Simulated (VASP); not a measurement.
Level of theory: PBEsol GGA, VASP's PBE PAW potentials (set 64) (plane waves; VASP).

A VASP calculation is set up with these files.

### KPOINTS
```
K-points
0
Gamma
  10 10 10
```

**POSCAR**
```
CdS
4.1199290
  0.0000000000   0.7071068647   0.7071068647
  0.7071068647   0.0000000000   0.7071068647
  0.7071068647   0.7071068647   0.0000000000
Cd S
1 1
Cart
  0.7071068647   1.4142137295   0.7071068647
  0.3535534324   0.3535534324   0.3535534324
```

### INCAR
```
# general
SYSTEM =CdS
PREC   =Accurate
ENCUT  =400
LREAL  =F
LASPH  =T
NBANDS =39

# electronic loop
EDIFF  =1E-7
NELM   =100
ALGO   =Normal
LMAXMIX=4

# smearing
ISMEAR =0
SIGMA  =0.01

# functional
GGA    =PS

# output
LWAVE  =F
LCHARG =F
NEDOS  =1001

# other
LOPTICS=T
CSHIFT =0.1
```

POTCAR, in this order: Cd S (PBE.64 set). Program: vasp_std.

The run wrote:

OUTCAR:
```
 ion  position               nearest neighbor table
   1  0.000  0.000  0.000-   2 2.52   2 2.52   2 2.52   2 2.52
   2  0.250  0.250  0.250-   1 2.52   1 2.52   1 2.52   1 2.52
  LATTYP: Found a face centered cubic cell.
 ALAT       =     5.8264601562
 Subroutine PRICEL returns:
 Original cell was already a primitive cell.
 Subroutine GETGRP returns: Found 24 space group operations
The static configuration has the point symmetry T_d .
The dynamic configuration has the point symmetry T_d .
 Subroutine INISYM returns: Found 24 space group operations
 Subroutine IBZKPT returns following result:
 Found     47 irreducible k-points:

 Following reciprocal coordinates:
            Coordinates               Weight
  0.000000  0.000000  0.000000      1.000000
  0.100000  0.000000  0.000000      8.000000
  0.200000  0.000000  0.000000      8.000000
  0.300000  0.000000  0.000000      8.000000
  0.400000  0.000000  0.000000      8.000000
  0.500000  0.000000  0.000000      4.000000
  0.100000  0.100000  0.000000      6.000000
  0.200000  0.100000  0.000000     24.000000
  0.300000  0.100000  0.000000     24.000000
  0.400000  0.100000  0.000000     24.000000
  0.500000  0.100000  0.000000     24.000000
 -0.400000  0.100000  0.000000     24.000000
 -0.300000  0.100000  0.000000     24.000000
 -0.200000  0.100000  0.000000     24.000000
 -0.100000  0.100000  0.000000     12.000000
  0.200000  0.200000  0.000000      6.000000
  0.300000  0.200000  0.000000     24.000000
  0.400000  0.200000  0.000000     24.000000
  0.500000  0.200000  0.000000     24.000000
 -0.400000  0.200000  0.000000     24.000000
 -0.300000  0.200000  0.000000     24.000000
 -0.200000  0.200000  0.000000     12.000000
  0.300000  0.300000  0.000000      6.000000
  0.400000  0.300000  0.000000     24.000000
  0.500000  0.300000  0.000000     24.000000
 -0.400000  0.300000  0.000000     24.000000
 -0.300000  0.300000  0.000000     12.000000
  0.400000  0.400000  0.000000      6.000000
  0.500000  0.400000  0.000000     24.000000
 -0.400000  0.400000  0.000000     12.000000
  0.500000  0.500000  0.000000      3.000000
  0.300000  0.200000  0.100000     24.000000
  0.400000  0.200000  0.100000     48.000000
  0.500000  0.200000  0.100000     48.000000
 -0.400000  0.200000  0.100000     24.000000
  0.400000  0.300000  0.100000     24.000000
  0.500000  0.300000  0.100000     48.000000
 -0.400000  0.300000  0.100000     48.000000
 -0.300000  0.300000  0.100000     48.000000
 -0.200000  0.300000  0.100000     24.000000
   k-points           NKPTS =     47   k-points in BZ     NKDIM =     47   number of bands    NBANDS=     39
   number of dos      NEDOS =   1001   number of ions     NIONS =      2
   total plane-waves  NPLWV =  21952
   dimension x,y,z NGX =    28 NGY =   28 NGZ =   28
   dimension x,y,z NGXF=    56 NGYF=   56 NGZF=   56
   ions per type =               1   1
   PREC   = accura    normal or accurate (medium, high low for compatibility)
   ISTART =      0    job   : 0-new  1-cont  2-samecut
   ICHARG =      2    charge: 1-file 2-atom 10-const
   ISPIN  =      1    spin polarized calculation?
   LNONCOLLINEAR =      F non collinear calculations
   LSORBIT =      F    spin-orbit coupling
   INIWAV =      1    electr: 0-lowe 1-rand  2-diag
   ENCUT  =  400.0 eV  29.40 Ry    5.42 a.u.   6.72  6.72  6.72*2*pi/ulx,y,z
   NELM   =    100;   NELMIN=  2; NELMDL= -5     # of ELM steps
   EDIFF  = 0.1E-06   stopping-criterion for ELM
   LREAL  =      F    real-space projection
   NLSPLINE    = F    spline interpolate recip. space projectors
   LMAXMIX     =    4 max onsite mixed and CHGCAR
...
```

File OSZICAR:
```
       N       E                     dE             d eps       ncg     rms          rms(c)
DAV:   1     0.128023061323E+03    0.12802E+03   -0.62844E+03  3874   0.343E+02
DAV:   2    -0.737588241359E+00   -0.12876E+03   -0.11065E+03  4334   0.126E+02
DAV:   3    -0.728503389560E+01   -0.65474E+01   -0.64802E+01  4519   0.314E+01
DAV:   4    -0.731203195586E+01   -0.26998E-01   -0.26994E-01  4247   0.213E+00
DAV:   5    -0.731212653141E+01   -0.94576E-04   -0.94574E-04  4368   0.112E-01    0.818E+00
DAV:   6    -0.684061675593E+01    0.47151E+00   -0.20062E-01  4573   0.497E+00    0.646E+00
DAV:   7    -0.681478661202E+01    0.25830E-01   -0.51176E-02  4444   0.899E-01    0.315E+00
DAV:   8    -0.681207050491E+01    0.27161E-02   -0.11087E-02  4197   0.574E-01    0.214E-01
DAV:   9    -0.681202473930E+01    0.45766E-04   -0.39951E-04  4456   0.160E-01    0.773E-02
DAV:  10    -0.681207652917E+01   -0.51790E-04   -0.54264E-05  4289   0.325E-02    0.599E-02
DAV:  11    -0.681210853524E+01   -0.32006E-04   -0.19276E-05  4321   0.161E-02    0.128E-02
DAV:  12    -0.681210859129E+01   -0.56042E-07   -0.34262E-07  4423   0.259E-03
   1 F= -.68121086E+01 E0= -.68121086E+01  d E =-.313703E-21
 imaginary and real dielectric function
```

### OUTCAR
```
------------------------ aborting loop because EDIFF is reached ----------------------------------------
  FORCE on cell =-STRESS in cart. coord.  units (eV):
  Direction    XX          YY          ZZ          XY          YZ          ZX
  --------------------------------------------------------------------------------------
  Total       -0.0180590     -0.0180590     -0.0180590     -0.0000000      0.0000000     -0.0000000
  in kB       -0.5851258     -0.5851258     -0.5851258     -0.0000000      0.0000000     -0.0000000
  external PRESSURE =      -0.5851258 kB  Pullay stress =       0.0000000 kB
  volume of cell :       49.45
      direct lattice vectors                 reciprocal lattice vectors
     0.000000000  2.913230078  2.913230078    -0.171630797  0.171630797  0.171630797
     2.913230078  0.000000000  2.913230078     0.171630797 -0.171630797  0.171630797
     2.913230078  2.913230078  0.000000000     0.171630797  0.171630797 -0.171630797
  FREE ENERGIE OF THE ION-ELECTRON SYSTEM (eV)
  ---------------------------------------------------
  free  energy   TOTEN  =        -6.8121085913 eV

  energy  without entropy=       -6.8121085913  energy(sigma->0) =       -6.81210859

 plasma frequency squared (from intraband transitions) (eV^2)
  --------------------------------------------------------------------------------------
       0.000      -0.000       0.000
      -0.000       0.000      -0.000
      -0.000       0.000       0.000

 plasma frequency squared (from interband transitions, int dw w eps(2)(w)) (eV^2)
  --------------------------------------------------------------------------------------
     344.599       0.000      -0.000      -0.000       0.000       0.000
      -0.000       0.000     344.599       0.000       0.000       0.000
       0.000      -0.000       0.000      -0.000     344.599       0.000
```
(Selected blocks of OUTCAR.)

The dielectric response may not be converged in the k-mesh; for small gaps it tends to come out too large.

The compound is CdS in the zinc blende structure, a metastable form; wurtzite is the usual one. It was relaxed first.
